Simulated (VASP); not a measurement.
VASP runs on SiSnPt5 (space group P4/mmm) share one base input (LDA (Ceperley-Alder, Perdew-Zunger), plane waves, VASP's LDA PAW potentials (set 64)) and change the settings named in each case.

**POSCAR**
```
SiSnPt5
1
    4.0467180000     0.0000000000     0.0000000000
    0.0000000000     4.0467180000     0.0000000000
    0.0000000000     0.0000000000     7.1558300000
Si Sn Pt
1 1 5
Direct
  0.0000000000   0.0000000000   0.5000000000
  0.5000000000   0.5000000000   0.0000000000
  0.0000000000   0.5000000000   0.2955500000
  0.0000000000   0.5000000000   0.7044500000
  0.5000000000   0.0000000000   0.2955500000
  0.5000000000   0.0000000000   0.7044500000
  0.0000000000   0.0000000000   0.0000000000
```

**INCAR**
```
SYSTEM  =  SiSnPt5
PREC  =  Accurate; ENCUT  =  300; LREAL  =  .False.
LASPH  =  .True.
EDIFF  =  1E-6; NELM  =  100; ALGO  =  Normal
LMAXMIX  =  6
ISMEAR  =  -1; SIGMA  =  0.05
ISIF  =  2
LWAVE  =  .False.; LCHARG  =  .False.
```

File KPOINTS:
```
K-points
0
G
  5 5 3
0 0 0
```

POTCAR, in this order: Si Sn_d Pt (LDA.64 set). Program: vasp_std.

```
change                                                                                                                                                                          E(σ→0) (eV/atom)  pressure (GPa)  largest force (eV/Å)  −TS (eV)
------------------------------------------------------------------------------------------------------------------------------------------------------------------------------  ----------------  --------------  --------------------  --------
base run                                                                                                                                                                                 -7.3573          -16.24                 0.006   -0.0085
GGA = PS, POTCAR Si Sn_d Pt (PBE.64 set)                                                                                                                                                 -6.9330          -12.87                 0.006   -0.0089
GGA_COMPAT = .FALSE., LNONCOLLINEAR = .TRUE., LSORBIT = .TRUE., MAGMOM = 0.0 0.0 0.0 0.0 0.0 0.0 0.0 0.0 0.0 0.0 0.0 0.0 0.0 0.0 0.0 0.0 0.0 0.0 0.0 0.0 0.0, program vasp_ncl           -7.5988          -16.16                 0.005   -0.0076
KPOINTS 2×2×1 Γ-centred mesh                                                                                                                                                             -7.2726          -16.97                 0.033   -0.0273
```
 Energies of different potentials or functionals have different zeros.  Unless said otherwise, spin-orbit coupling is left out, though it shifts the bands of the heavy elements here. At 300 eV the pressure can carry a Pulay error.

Left out are runs that ran out of time, are held back, or changed the cell or the kind of run, fixed moments of cells without a moment, rows past the twelfth, gaps on odd meshes, pressures of charged cells and columns that move by less than the noise.

The structure comes from a computed database's SiSnPt5 entry (P4/mmm); how it stands against other phases isn't given here. The cell was not relaxed at this level, its lattice was scaled by up to 2.5 %.
